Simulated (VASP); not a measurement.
A convergence study with VASP on SnO: one setting is varied, all else stays as given below, so the limit is that of these other settings.

```
SnO
1.0
    3.78100     0.00000     0.00000
    0.00000     3.78100     0.00000
    0.00000     0.00000    21.10821
Sn O
4 4
Cartesian
  1.89050   0.00000   6.99999
  0.00000   1.89050   9.29240
  1.89050   0.00000  11.81581
  0.00000   1.89050  14.10822
  1.89050   1.89050   8.14621
  0.00000   0.00000   8.14621
  1.89050   1.89050  12.96200
  0.00000   0.00000  12.96200
```

Calculation: PBEsol GGA, VASP's PBE PAW potentials (set 64) (plane waves; VASP 6.6.1). The tightest run used: 800 eV cut-off, 6×6×1 Γ-centred mesh, Fermi-Dirac smearing of 0.020 eV, potentials Sn_d O.

Unless said otherwise, spin-orbit coupling is left out, though it shifts the bands of the heavy elements here. Gaps are read on the run's mesh, which can miss a band edge.

Problem. The settings run are ENCUT = 200; ENCUT = 240; ENCUT = 280; ENCUT = 340; ENCUT = 480; ENCUT = 600; ENCUT = 800. From which on does the energy per atom stay within 0.01 eV/atom of the tightest run?

Solution. From ENCUT = 480 on: it is off by 0.0026 there and by no more than 0.01 in any finer run, while ENCUT = 340 is off by 0.0177.
| setting | E (eV/atom) | largest force (eV/Å) | gap on the mesh (eV) | plane waves | difference judged (eV/atom) |
|---|---|---|---|---|---|
| ENCUT = 200 | -6.1157 | 0.197 | 0.965 | 1954 | 0.1040 |
| ENCUT = 240 | -6.1935 | 0.356 | 0.980 | 2572 | 0.1819 |
| ENCUT = 280 | -6.0716 | 0.461 | 1.044 | 3241 | 0.0599 |
| ENCUT = 340 | -6.0294 | 0.488 | 1.048 | 4324 | 0.0177 |
| ENCUT = 480 | -6.0091 | 0.511 | 1.050 | 7251 | 0.0026 |
| ENCUT = 600 | -6.0100 | 0.509 | 1.050 | 10119 | 0.0017 |
| ENCUT = 800 | -6.0117 | 0.505 | 1.051 | 15577 | 0.0000 |

Left out are rungs that failed or repeat a setting and relaxations that didn't move; long series are thinned to 24 rows.

The cell is a sheet or thin cut with vacuum, built from a generated structure.
